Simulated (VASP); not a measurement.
OSZICAR of a VASP run on BaF2 (fluorite):

**OSZICAR**
```
       N       E                     dE             d eps       ncg     rms          rms(c)
DAV:   1     0.170630058086E+03    0.17063E+03   -0.14798E+04   512   0.159E+03
DAV:   2    -0.122675571446E+02   -0.18290E+03   -0.18047E+03   656   0.315E+02
DAV:   3    -0.185559344668E+02   -0.62884E+01   -0.62814E+01   672   0.659E+01
DAV:   4    -0.186385584908E+02   -0.82624E-01   -0.82617E-01   656   0.705E+00
DAV:   5    -0.186411438418E+02   -0.25854E-02   -0.25853E-02   728   0.797E-01    0.932E+00
DAV:   6    -0.168588315661E+02    0.17823E+01   -0.92286E+00   512   0.266E+01    0.500E+00
DAV:   7    -0.168774962243E+02   -0.18665E-01   -0.50115E-01   648   0.593E+00    0.266E+00
DAV:   8    -0.168966485567E+02   -0.19152E-01   -0.78245E-02   512   0.325E+00    0.406E-01
DAV:   9    -0.169011094455E+02   -0.44609E-02   -0.28862E-02   616   0.131E+00    0.141E-01
DAV:  10    -0.169036744171E+02   -0.25650E-02   -0.44153E-03   512   0.542E-01    0.722E-02
DAV:  11    -0.169037385240E+02   -0.64107E-04   -0.53970E-04   664   0.199E-01    0.291E-02
DAV:  12    -0.169037357140E+02    0.28099E-05   -0.72551E-05   512   0.695E-02    0.382E-03
DAV:  13    -0.169037363126E+02   -0.59857E-06   -0.45887E-06   712   0.160E-02    0.287E-03
DAV:  14    -0.169037365474E+02   -0.23477E-06   -0.42872E-07   528   0.558E-03    0.551E-04
DAV:  15    -0.169037366791E+02   -0.13173E-06   -0.92204E-08   416   0.293E-03    0.516E-04
DAV:  16    -0.169037366578E+02    0.21268E-07   -0.97647E-09   272   0.863E-04
   1 F= -.13525328E+02 E0= -.13525328E+02  d E =-.135253E+02
```

Problem. Which electronic solver shows in the log?

Solution. It is blocked Davidson (ALGO = Normal, or the opening steps of other solvers). The INCAR had ALGO = Normal.

Problem. Can the final energy be trusted as converged?

Solution. The calculation finished and met its thresholds. It stopped with EDIFF = 1E-7, NELM = 100, NSW = 40 and EDIFFG = -0.01 after 1 ionic step (PBE GGA, plane waves, VASP's PBE PAW potentials (set 64)).

The compound is BaF2 in the fluorite structure. It was relaxed under an external pressure of 10 GPa, which this run keeps (PSTRESS = 100, in kbar). The last line's F and E0 therefore hold the enthalpy E + PV, -13.525 eV, while the energy itself is the -16.904 eV of the last electronic step.
